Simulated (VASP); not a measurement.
A cell of ZnS (zinc blende) near equilibrium:

```
ZnS
1.0
    0.00000     2.67767     2.67767
    2.67767     0.00000     2.67767
    2.67767     2.67767     0.00000
Zn S
1 1
Cartesian
  0.00000   0.00000   0.00000
  1.33884   1.33884   1.33884
```

Method: PBEsol GGA, VASP's PBE PAW potentials (set 64) (plane waves; VASP).

```csv
run,ΔE (meV/atom),σxx,σyy,σzz,"largest shear component, with its sign (GPa)",gap (eV)
as it is,0.0,0.22,0.22,0.22,0.00,2.10
after one change,56.0,-7.00,-7.00,-7.00,0.00,1.60
```
Stress is in GPa, positive when the cell is compressed; gaps are those on the k-mesh, and 0.00 means metallic.

Name the change that produced these shifts.
(A) uniaxial strain of -3.0 % along z
(B) isotropic strain of +4.0 %
(C) biaxial strain of +3.0 % in the yz plane
(D) shear strain γ_yz = -0.5 %

B, isotropic strain of +4.0 %

The compound is ZnS in the zinc blende structure.
